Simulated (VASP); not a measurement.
VASP input:

KPOINTS:
```
Automatic mesh
0
Gamma
7 7 7
0 0 0
```

### INCAR
```
SYSTEM = BAs
PREC = Accurate
ENCUT = 520
EDIFF = 1E-6
NELM = 100
ALGO = Normal
LREAL = .FALSE.
LASPH = .TRUE.
ISMEAR = 0
SIGMA = 0.05
GGA = PE
LMAXMIX = 4
LWAVE = .FALSE.
LCHARG = .FALSE.
ISIF = 2
IBRION = 2
NSW = 40
EDIFFG = 0.01
```

File POSCAR:
```
BAs
1
    0.0000000000     2.4378000000     2.4378000000
    2.4378000000     0.0000000000     2.4378000000
    2.4378000000     2.4378000000     0.0000000000
B As
1 1
Direct
 -0.0143572073   0.0143572073   0.0348675035
  0.2500000000   0.2500000000   0.2500000000
```

POTCAR, in this order: B As (PBE.64 set). Program: vasp_std.

What VASP printed:

standard output:
```
 POSCAR found type information on POSCAR B As
 POSCAR found :  2 types and       2 ions
 Reading from existing POTCAR
 Reading from existing POTCAR
 LDA part: xc-table for (Slater+PW92), standard interpolation
 POSCAR, INCAR and KPOINTS ok, starting setup
 WAVECAR not read
 entering main loop
       N       E                     dE             d eps       ncg     rms          rms(c)
DAV:   1     0.126336788493E+02    0.12634E+02   -0.37611E+03  2760   0.863E+02
DAV:   2    -0.114517332232E+02   -0.24085E+02   -0.23420E+02  4032   0.105E+02
DAV:   3    -0.118005740905E+02   -0.34884E+00   -0.34884E+00  3104   0.170E+01
DAV:   4    -0.118012206730E+02   -0.64658E-03   -0.64658E-03  4288   0.767E-01
DAV:   5    -0.118012209130E+02   -0.23999E-06   -0.23999E-06  3088   0.104E-02    0.456E+00
DAV:   6    -0.113179888122E+02    0.48323E+00   -0.16818E+00  2856   0.646E+00    0.226E+00
DAV:   7    -0.112728663568E+02    0.45122E-01   -0.15342E-01  3992   0.244E+00    0.933E-01
DAV:   8    -0.112665125860E+02    0.63538E-02   -0.21496E-02  2872   0.101E+00    0.109E-01
DAV:   9    -0.112668192390E+02   -0.30665E-03   -0.64137E-04  3736   0.196E-01    0.601E-02
DAV:  10    -0.112670138522E+02   -0.19461E-03   -0.31752E-04  3200   0.130E-01    0.162E-02
DAV:  11    -0.112670196655E+02   -0.58133E-05   -0.12209E-05  4336   0.268E-02    0.121E-02
DAV:  12    -0.112670195473E+02    0.11821E-06   -0.26990E-06  2792   0.117E-02
   1 F= -.11267020E+02 E0= -.11267018E+02  d E =-.112670E+02
 bond charge predicted
       N       E                     dE             d eps       ncg     rms          rms(c)
DAV:   1    -0.113510277708E+02   -0.84008E-01   -0.12198E+01  2776   0.279E+01    0.686E-01
DAV:   2    -0.113673227645E+02   -0.16295E-01   -0.20636E-01  4232   0.382E+00    0.343E-01
DAV:   3    -0.113666321120E+02    0.69065E-03   -0.27737E-03  3024   0.367E-01    0.124E-01
DAV:   4    -0.113667008139E+02   -0.68702E-04   -0.46428E-04  3912   0.166E-01    0.270E-02
DAV:   5    -0.113667083571E+02   -0.75432E-05   -0.46890E-05  2824   0.531E-02    0.450E-03
DAV:   6    -0.113667090660E+02   -0.70892E-06   -0.24468E-06  3192   0.126E-02
   2 F= -.11366709E+02 E0= -.11366709E+02  d E =-.996895E-01
 trial-energy change:   -0.099690  1 .order   -0.104374   -0.361274    0.152525
 bond charge predicted
       N       E                     dE             d eps       ncg     rms          rms(c)
DAV:   1    -0.113890664032E+02   -0.22358E-01   -0.11593E+00  2784   0.856E+00    0.207E-01
DAV:   2    -0.113905297617E+02   -0.14634E-02   -0.18695E-02  4192   0.114E+00    0.103E-01
DAV:   3    -0.113904694589E+02    0.60303E-04   -0.26100E-04  3008   0.113E-01    0.351E-02
DAV:   4    -0.113904765127E+02   -0.70538E-05   -0.39550E-05  3960   0.488E-02    0.785E-03
DAV:   5    -0.113904771205E+02   -0.60788E-06   -0.48285E-06  2784   0.168E-02
   3 F= -.11390477E+02 E0= -.11390477E+02  d E =-.123458E+00
 reached required accuracy - stopping structural energy minimisation
```

### OUTCAR
```
------------------------ aborting loop because EDIFF is reached ----------------------------------------
  FORCE on cell =-STRESS in cart. coord.  units (eV):
  Direction    XX          YY          ZZ          XY          YZ          ZX
  --------------------------------------------------------------------------------------
  Total       -0.8057155     -0.8056673     -0.8086552     -0.0824239      0.0117370     -0.0026332
  in kB      -44.5520883    -44.5494272    -44.7146393     -4.5576375      0.6489977     -0.1456026
  external PRESSURE =     -44.6053849 kB  Pullay stress =       0.0000000 kB
  volume of cell :       28.98
      direct lattice vectors                 reciprocal lattice vectors
     0.000000000  2.437800000  2.437800000    -0.205102962  0.205102962  0.205102962
     2.437800000  0.000000000  2.437800000     0.205102962 -0.205102962  0.205102962
     2.437800000  2.437800000  0.000000000     0.205102962  0.205102962 -0.205102962
  FREE ENERGIE OF THE ION-ELECTRON SYSTEM (eV)
  ---------------------------------------------------
  free  energy   TOTEN  =       -11.3904771205 eV

  energy  without entropy=      -11.3904771205  energy(sigma->0) =      -11.39047712

 reached required accuracy - stopping structural energy minimisation
```
(Selected blocks of OUTCAR.)

The run ends quietly. Is anything wrong with it?

The cause: EDIFFG is positive, so the stop tests the energy change and not the forces. The run ends without an error. Against the sound run, the energy per atom (σ→0) rises by 0.001 eV/atom; the pressure rises by 0.01 GPa; the band gap falls by 0.11 eV. To mend it, set EDIFFG = -0.01.

The mended run (PBE GGA, plane waves, VASP's PBE PAW potentials (set 64)) converges, and its OSZICAR ends with
```
   6 F= -.11392421E+02 E0= -.11392421E+02  d E =-.305337E-04
```

The compound is BAs in the zinc blende structure. In the starting cell atoms are displaced from their ideal sites.
